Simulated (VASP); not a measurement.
OSZICAR of a VASP run on GaS (relaxed from the beta-GaS structure, space group P6_3/mmc):

### OSZICAR
```
...
DAV:   3    -0.361744174618E+02    0.98312E-03   -0.14021E-03  1889   0.245E-01    0.121E-01
DAV:   4    -0.361741463293E+02    0.27113E-03   -0.66132E-04  1796   0.155E-01    0.199E-02
DAV:   5    -0.361741605965E+02   -0.14267E-04   -0.17790E-04  1675   0.949E-02    0.182E-02
DAV:   6    -0.361741602269E+02    0.36964E-06   -0.57487E-06  1689   0.150E-02
   2 F= -.36174160E+02 E0= -.36174160E+02  d E =-.697248E-03
       N       E                     dE             d eps       ncg     rms          rms(c)
DAV:   1    -0.361744120274E+02   -0.25143E-03   -0.56824E-03  1560   0.462E-01    0.109E-01
DAV:   2    -0.361742924372E+02    0.11959E-03   -0.53294E-04  1682   0.268E-01    0.507E-02
DAV:   3    -0.361742323622E+02    0.60075E-04   -0.84521E-05  1872   0.605E-02    0.305E-02
DAV:   4    -0.361742154531E+02    0.16909E-04   -0.42292E-05  1834   0.395E-02    0.510E-03
DAV:   5    -0.361742164412E+02   -0.98807E-06   -0.11665E-05  1655   0.247E-02    0.484E-03
DAV:   6    -0.361742164056E+02    0.35563E-07   -0.27720E-07   870   0.388E-03
   3 F= -.36174216E+02 E0= -.36174216E+02  d E =-.753427E-03
       N       E                     dE             d eps       ncg     rms          rms(c)
DAV:   1    -0.361749845440E+02   -0.76810E-03   -0.22514E-02  1528   0.924E-01    0.218E-01
DAV:   2    -0.361744963306E+02    0.48821E-03   -0.20900E-03  1702   0.535E-01    0.101E-01
DAV:   3    -0.361742536219E+02    0.24271E-03   -0.34650E-04  1848   0.122E-01    0.602E-02
DAV:   4    -0.361741871488E+02    0.66473E-04   -0.16404E-04  1814   0.772E-02    0.982E-03
DAV:   5    -0.361741907192E+02   -0.35704E-05   -0.43826E-05  1659   0.472E-02    0.918E-03
DAV:   6    -0.361741905908E+02    0.12837E-06   -0.11608E-06  1079   0.747E-03
   4 F= -.36174191E+02 E0= -.36174191E+02  d E =-.727612E-03
       N       E                     dE             d eps       ncg     rms          rms(c)
DAV:   1    -0.361746041696E+02   -0.41345E-03   -0.10552E-02  1567   0.635E-01    0.150E-01
DAV:   2    -0.361743732537E+02    0.23092E-03   -0.97492E-04  1660   0.367E-01    0.690E-02
DAV:   3    -0.361742576393E+02    0.11561E-03   -0.16779E-04  1877   0.848E-02    0.408E-02
DAV:   4    -0.361742268517E+02    0.30788E-04   -0.74945E-05  1786   0.514E-02    0.661E-03
DAV:   5    -0.361742282234E+02   -0.13718E-05   -0.19164E-05  1687   0.306E-02    0.599E-03
DAV:   6    -0.361742281903E+02    0.33071E-07   -0.49914E-07   958   0.508E-03
   5 F= -.36174228E+02 E0= -.36174228E+02  d E =-.765211E-03
       N       E                     dE             d eps       ncg     rms          rms(c)
DAV:   1    -0.361770708324E+02   -0.28426E-02   -0.15519E-01  1929   0.264E+00    0.345E-01
DAV:   2    -0.361755011263E+02    0.15697E-02   -0.11523E-02  1902   0.121E+00    0.166E-01
DAV:   3    -0.361747738022E+02    0.72732E-03   -0.21902E-03  2166   0.284E-01    0.671E-02
DAV:   4    -0.361746940991E+02    0.79703E-04   -0.41707E-04  1708   0.112E-01    0.245E-02
DAV:   5    -0.361746926358E+02    0.14632E-05   -0.44014E-05  1851   0.412E-02    0.122E-02
DAV:   6    -0.361746917608E+02    0.87501E-06   -0.33567E-06  1313   0.216E-02
   6 F= -.36174692E+02 E0= -.36174692E+02  d E =-.463570E-03
       N       E                     dE             d eps       ncg     rms          rms(c)
DAV:   1    -0.361747256673E+02   -0.33031E-04   -0.11594E-03  1954   0.233E-01    0.309E-02
DAV:   2    -0.361747138542E+02    0.11813E-04   -0.82398E-05  1921   0.100E-01    0.148E-02
DAV:   3    -0.361747080492E+02    0.58049E-05   -0.16409E-05  2091   0.251E-02    0.589E-03
DAV:   4    -0.361747073468E+02    0.70244E-06   -0.32963E-06  1268   0.100E-02
   7 F= -.36174707E+02 E0= -.36174707E+02  d E =-.479156E-03
       N       E                     dE             d eps       ncg     rms          rms(c)
DAV:   1    -0.361747974610E+02   -0.89412E-04   -0.45632E-03  1932   0.450E-01    0.593E-02
DAV:   2    -0.361747514218E+02    0.46039E-04   -0.33625E-04  1889   0.207E-01    0.287E-02
DAV:   3    -0.361747298479E+02    0.21574E-04   -0.64225E-05  2190   0.490E-02    0.116E-02
DAV:   4    -0.361747270715E+02    0.27764E-05   -0.12280E-05  1692   0.192E-02    0.415E-03
DAV:   5    -0.361747268595E+02    0.21192E-06   -0.11242E-06   915   0.724E-03
   8 F= -.36174727E+02 E0= -.36174727E+02  d E =-.498669E-03
       N       E                     dE             d eps       ncg     rms          rms(c)
DAV:   1    -0.361748343010E+02   -0.10723E-03   -0.86210E-02  1566   0.139E+00    0.137E-01
DAV:   2    -0.361752171258E+02   -0.38282E-03   -0.57468E-03  1932   0.468E-01    0.592E-02
DAV:   3    -0.361751702858E+02    0.46840E-04   -0.23906E-04  2070   0.871E-02    0.435E-02
DAV:   4    -0.361751385510E+02    0.31735E-04   -0.10807E-04  1548   0.566E-02    0.156E-02
DAV:   5    -0.361751403604E+02   -0.18095E-05   -0.40139E-05  1615   0.411E-02    0.113E-02
DAV:   6    -0.361751405132E+02   -0.15274E-06   -0.30421E-06  1373   0.159E-02
   9 F= -.36175141E+02 E0= -.36175141E+02  d E =-.413654E-03
       N       E                     dE             d eps       ncg     rms          rms(c)
DAV:   1    -0.361746973247E+02    0.44304E-03   -0.24537E-01  1566   0.235E+00    0.235E-01
DAV:   2    -0.361757829634E+02   -0.10856E-02   -0.16336E-02  1927   0.791E-01    0.985E-02
DAV:   3    -0.361756486960E+02    0.13427E-03   -0.68259E-04  2067   0.148E-01    0.721E-02
DAV:   4    -0.361755609073E+02    0.87789E-04   -0.29528E-04  1756   0.930E-02    0.260E-02
DAV:   5    -0.361755657281E+02   -0.48208E-05   -0.10653E-04  1628   0.661E-02    0.192E-02
DAV:   6    -0.361755660974E+02   -0.36929E-06   -0.89420E-06  1634   0.266E-02
  10 F= -.36175566E+02 E0= -.36175566E+02  d E =-.839238E-03
       N       E                     dE             d eps       ncg     rms          rms(c)
DAV:   1    -0.361719457057E+02    0.36200E-02   -0.98313E-01  1566   0.471E+00    0.477E-01
DAV:   2    -0.361762449245E+02   -0.42992E-02   -0.64820E-02  1890   0.158E+00    0.195E-01
DAV:   3    -0.361757076091E+02    0.53732E-03   -0.28247E-03  2065   0.301E-01    0.144E-01
DAV:   4    -0.361753639421E+02    0.34367E-03   -0.11438E-03  1936   0.181E-01    0.517E-02
DAV:   5    -0.361753800826E+02   -0.16140E-04   -0.39118E-04  1610   0.126E-01    0.368E-02
DAV:   6    -0.361753814493E+02   -0.13668E-05   -0.34186E-05  1727   0.514E-02    0.253E-02
DAV:   7    -0.361753813752E+02    0.74153E-07   -0.48849E-06  1480   0.157E-02
  11 F= -.36175381E+02 E0= -.36175381E+02  d E =-.654516E-03
       N       E                     dE             d eps       ncg     rms          rms(c)
DAV:   1    -0.361741939620E+02    0.11875E-02   -0.43075E-01  1569   0.311E+00    0.291E-01
DAV:   2    -0.361760344166E+02   -0.18405E-02   -0.28197E-02  1883   0.103E+00    0.139E-01
DAV:   3    -0.361758246051E+02    0.20981E-03   -0.13211E-03  2094   0.200E-01    0.102E-01
DAV:   4    -0.361756514536E+02    0.17315E-03   -0.68753E-04  1851   0.145E-01    0.368E-02
DAV:   5    -0.361756644522E+02   -0.12999E-04   -0.22108E-04  1627   0.932E-02    0.186E-02
DAV:   6    -0.361756591614E+02    0.52908E-05   -0.16520E-05  1676   0.224E-02    0.166E-02
DAV:   7    -0.361756578304E+02    0.13311E-05   -0.77150E-06  1459   0.122E-02    0.714E-03
DAV:   8    -0.361756578314E+02   -0.99317E-09   -0.12295E-06   885   0.743E-03
  12 F= -.36175658E+02 E0= -.36175658E+02  d E =-.930972E-03
       N       E                     dE             d eps       ncg     rms          rms(c)
DAV:   1    -0.361762087669E+02   -0.55094E-03   -0.24805E-02  1690   0.117E+00    0.141E-01
DAV:   2    -0.361759957377E+02    0.21303E-03   -0.28845E-03  1934   0.579E-01    0.641E-02
DAV:   3    -0.361759058740E+02    0.89864E-04   -0.34923E-04  2188   0.127E-01    0.293E-02
DAV:   4    -0.361758859232E+02    0.19951E-04   -0.67852E-05  2010   0.438E-02    0.117E-02
DAV:   5    -0.361758851081E+02    0.81507E-06   -0.83795E-06  1496   0.194E-02
  13 F= -.36175885E+02 E0= -.36175885E+02  d E =-.227277E-03
       N       E                     dE             d eps       ncg     rms          rms(c)
DAV:   1    -0.361793790381E+02   -0.34931E-02   -0.22385E-01  1690   0.350E+00    0.423E-01
DAV:   2    -0.361774577173E+02    0.19213E-02   -0.26017E-02  1944   0.173E+00    0.191E-01
DAV:   3    -0.361766299626E+02    0.82775E-03   -0.31487E-03  2212   0.385E-01    0.867E-02
DAV:   4    -0.361764666599E+02    0.16330E-03   -0.62104E-04  2009   0.133E-01    0.363E-02
DAV:   5    -0.361764632836E+02    0.33763E-05   -0.74917E-05  1678   0.613E-02    0.136E-02
DAV:   6    -0.361764627623E+02    0.52132E-06   -0.11876E-05  1616   0.273E-02    0.954E-03
DAV:   7    -0.361764625735E+02    0.18873E-06   -0.64712E-07   892   0.637E-03
  14 F= -.36176463E+02 E0= -.36176463E+02  d E =-.804742E-03
       N       E                     dE             d eps       ncg     rms          rms(c)
DAV:   1    -0.361885108405E+02   -0.12048E-01   -0.89414E-01  1682   0.703E+00    0.836E-01
DAV:   2    -0.361810322481E+02    0.74786E-02   -0.10480E-01  1886   0.345E+00    0.380E-01
DAV:   3    -0.361777496996E+02    0.32825E-02   -0.13137E-02  2210   0.780E-01    0.170E-01
DAV:   4    -0.361771508287E+02    0.59887E-03   -0.24399E-03  1956   0.262E-01    0.743E-02
DAV:   5    -0.361771420270E+02    0.88017E-05   -0.28046E-04  1652   0.112E-01    0.243E-02
DAV:   6    -0.361771383691E+02    0.36579E-05   -0.41441E-05  1891   0.479E-02    0.194E-02
DAV:   7    -0.361771375850E+02    0.78409E-06   -0.26080E-06  1259   0.116E-02
  15 F= -.36177138E+02 E0= -.36177138E+02  d E =-.147975E-02
```

**Question.** Which electronic solver shows in the log?

**Answer.** It is blocked Davidson (ALGO = Normal, or the opening steps of other solvers). The INCAR had ALGO = Normal.

**Question.** Can the final energy be trusted as converged?

**Answer.** The run converged. It stopped with EDIFF = 1E-6, NELM = 100, NSW = 60 and EDIFFG = -0.02 after 15 ionic steps (PBEsol GGA, plane waves, VASP's PBE PAW potentials (set 64)). Without a dispersion term in the relaxation, distances and binding between the weakly bound layers, chains or molecules are unreliable, and so is what depends on them.

The structure is beta-GaS (P6_3/mmc), the known layered phase of GaS. This run relaxes it. Symmetry was kept, so distortions that lower it aren't found. The start is the result of an earlier pass.
